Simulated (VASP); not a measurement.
Calculation: LDA (Ceperley-Alder, Perdew-Zunger), VASP's LDA PAW potentials (set 64) (plane waves; VASP).

VASP ran on this input.

### POSCAR
```
Mg2Si
1
   -0.0000000000     3.1251673371     3.1251673371
    3.1251673371    -0.0000000000     3.1251673371
    3.1251673371     3.1251673371    -0.0000000000
Mg Si
2 1
Direct
  0.2500000000   0.2500000000   0.2500000000
  0.7500000000   0.7500000000   0.7500000000
  1.0000000000   0.0000000000   1.0000000000
```

INCAR:
```
LCHARG  =  F
LEPSILON  =  T
LREAL  =  F
ENCUT  =  400
EDIFF  =  1E-8
PREC  =  Accurate
NSW  =  1   # most ionic steps
SIGMA  =  0.01
IBRION  =  8   # DFPT with symmetry
ISMEAR  =  0   # Gaussian
LASPH  =  T   # aspherical one-centre terms
ALGO  =  Normal
NELM  =  100   # most electronic steps
SYSTEM  =  Mg2Si
LWAVE  =  F
```

**KPOINTS**
```
Automatic mesh
0
Gamma
11 11 11
0 0 0
```

POTCAR, in this order: Mg Si (LDA.64 set). Program: vasp_std.

The resulting files:

OUTCAR:
```
 ion  position               nearest neighbor table
   1  0.250  0.250  0.250-   3 2.71   3 2.71   3 2.71   3 2.71   2 3.13   2 3.13   2 3.13   2 3.13
                             2 3.13   2 3.13
   2  0.750  0.750  0.750-   3 2.71   3 2.71   3 2.71   3 2.71   1 3.13   1 3.13   1 3.13   1 3.13
                             1 3.13   1 3.13
   3  0.000  0.000  0.000-   2 2.71   2 2.71   2 2.71   1 2.71   1 2.71   1 2.71   2 2.71   1 2.71
  LATTYP: Found a face centered cubic cell.
 ALAT       =     6.2503346742
 Subroutine PRICEL returns:
 Original cell was already a primitive cell.
 Subroutine GETGRP returns: Found 48 space group operations
The static configuration has the point symmetry O_h .
The dynamic configuration has the point symmetry O_h .
 Subroutine INISYM returns: Found 48 space group operations
 Subroutine IBZKPT returns following result:
 Found     56 irreducible k-points:

 Following reciprocal coordinates:
            Coordinates               Weight
  0.000000  0.000000  0.000000      1.000000
  0.090909  0.000000  0.000000      8.000000
  0.181818  0.000000  0.000000      8.000000
  0.272727  0.000000  0.000000      8.000000
  0.363636  0.000000  0.000000      8.000000
  0.454545  0.000000  0.000000      8.000000
...
```

### OUTCAR
```


 HEAD OF MICROSCOPIC STATIC DIELECTRIC TENSOR (INDEPENDENT PARTICLE, excluding Hartree and local field effects)
 ------------------------------------------------------
          17.313788    -0.000000     0.000000
           0.000000    17.313788     0.000000
          -0.000000    -0.000000    17.313788
 ------------------------------------------------------

 MACROSCOPIC STATIC DIELECTRIC TENSOR (including local field effects in DFT)
 ------------------------------------------------------
          15.699059     0.000000    -0.000000
           0.000000    15.699059    -0.000000
          -0.000000     0.000000    15.699059
 ------------------------------------------------------

 PIEZOELECTRIC TENSOR (including local field effects)  for field in x, y, z        (e  Angst)
          XX          YY          ZZ          XY          YZ          ZX
  --------------------------------------------------------------------------------
  x     0.00000     0.00000     0.00000     0.00000     0.00000     0.00000
  y     0.00000     0.00000     0.00000     0.00000     0.00000     0.00000
  z     0.00000     0.00000     0.00000     0.00000     0.00000     0.00000

 PIEZOELECTRIC TENSOR (including local field effects)  for field in x, y, z        (C/m^2)
          XX          YY          ZZ          XY          YZ          ZX
  --------------------------------------------------------------------------------
  x     0.00000     0.00000     0.00000     0.00000     0.00000     0.00000
  y     0.00000     0.00000     0.00000     0.00000     0.00000     0.00000
  z     0.00000     0.00000     0.00000     0.00000     0.00000     0.00000

 BORN EFFECTIVE CHARGES (including local field effects) (in |e|, cummulative output)
 ---------------------------------------------------------------------------------
 ion    1
    1     1.82374     0.00000     0.00000
    2    -0.00000     1.82374     0.00000
    3    -0.00000     0.00000     1.82374
 ion    2
    1     1.82374     0.00000    -0.00000
    2    -0.00000     1.82374     0.00000
    3     0.00000    -0.00000     1.82374
 ion    3
    1    -3.64748     0.00000    -0.00000
    2     0.00000    -3.64748    -0.00000
    3    -0.00000     0.00000    -3.64748

   1 f  =    8.716142 THz    54.765134 2PiTHz  290.739194 cm-1    36.047050 meV

   2 f  =    8.716142 THz    54.765134 2PiTHz  290.739194 cm-1    36.047050 meV

   3 f  =    8.716142 THz    54.765134 2PiTHz  290.739194 cm-1    36.047050 meV

   4 f  =    7.973162 THz    50.096854 2PiTHz  265.956056 cm-1    32.974334 meV

   5 f  =    7.973162 THz    50.096854 2PiTHz  265.956056 cm-1    32.974334 meV

   6 f  =    7.973162 THz    50.096854 2PiTHz  265.956056 cm-1    32.974334 meV

   7 f/i=    0.001003 THz     0.006299 2PiTHz    0.033441 cm-1     0.004146 meV

   8 f/i=    0.001003 THz     0.006299 2PiTHz    0.033441 cm-1     0.004146 meV

   9 f/i=    0.001003 THz     0.006299 2PiTHz    0.033441 cm-1     0.004146 meV

 MACROSCOPIC STATIC DIELECTRIC TENSOR IONIC CONTRIBUTION
 ------------------------------------------------------
           7.127378     0.000000    -0.000000
           0.000000     7.127378    -0.000000
           0.000000    -0.000000     7.127378
 ------------------------------------------------------

 ELASTIC MODULI CONTR FROM IONIC RELAXATION (kBar)
 Direction    XX          YY          ZZ          XY          YZ          ZX
 --------------------------------------------------------------------------------
 XX          -0.0000      0.0000     -0.0000     -0.0000      0.0000      0.0000
 YY           0.0000     -0.0000     -0.0000     -0.0000     -0.0000     -0.0000
 ZZ          -0.0000     -0.0000     -0.0000     -0.0000      0.0000     -0.0000
 XY          -0.0000     -0.0000     -0.0000    -30.2715      0.0000     -0.0000
 YZ           0.0000     -0.0000      0.0000      0.0000    -30.2715     -0.0000
 ZX           0.0000     -0.0000     -0.0000     -0.0000     -0.0000    -30.2715
 --------------------------------------------------------------------------------

 PIEZOELECTRIC TENSOR IONIC CONTR  for field in x, y, z        (C/m^2)
          XX          YY          ZZ          XY          YZ          ZX
  --------------------------------------------------------------------------------
  x     0.00000    -0.00000    -0.00000    -0.00000    -0.00000    -0.00000
  y     0.00000     0.00000    -0.00000    -0.00000    -0.00000     0.00000
  z    -0.00000     0.00000    -0.00000     0.00000    -0.00000     0.00000
```
(Selected blocks of OUTCAR.)

OUTCAR:
```
 val. band max:        3.7865369880   @ k =   0.0000   0.0000   0.0000

 cond. band min:       3.9478383296   @ k =   0.4545   0.4545   0.0000


 Fermi energy:         3.8257781582

 k-point     1 :       0.0000    0.0000    0.0000
  band No.  band energies     occupation
      1      -5.5437      2.00000
      2       3.7865      2.00000
      3       3.7865      2.00000
      4       3.7865      2.00000
      5       5.8204      0.00000
      6       6.3601      0.00000
      7       6.3601      0.00000
      8       6.3601      0.00000

 k-point     2 :       0.0909    0.0000    0.0000
  band No.  band energies     occupation
      1      -5.4657      2.00000
      2       3.0588      2.00000
      3       3.6946      2.00000
      4       3.6946      2.00000
      5       5.9826      0.00000
      6       6.5259      0.00000
      7       6.5259      0.00000
      8       6.7805      0.00000

 k-point     3 :       0.1818    0.0000    0.0000
  band No.  band energies     occupation
      1      -5.2367      2.00000
      2       1.8292      2.00000
      3       3.4941      2.00000
      4       3.4941      2.00000
      5       5.7347      0.00000
      6       6.8111      0.00000
      7       6.8111      0.00000
      8       7.9394      0.00000

 k-point     4 :       0.2727    0.0000    0.0000
  band No.  band energies     occupation
      1      -4.8769      2.00000
      2       0.6252      2.00000
      3       3.2938      2.00000
      4       3.2938      2.00000
      5       5.4490      0.00000
      6       6.7673      0.00000
      7       6.7673      0.00000
      8       8.9353      0.00000

 k-point     5 :       0.3636    0.0000    0.0000
  band No.  band energies     occupation
      1      -4.4419      2.00000
      2      -0.3985      2.00000
      3       3.1476      2.00000
      4       3.1476      2.00000
      5       5.2385      0.00000
      6       6.5145      0.00000
      7       6.5145      0.00000
...
```

The dielectric response may not be converged in the k-mesh; for small gaps it tends to come out too large.

The compound is Mg2Si in the antifluorite structure. It was relaxed first.
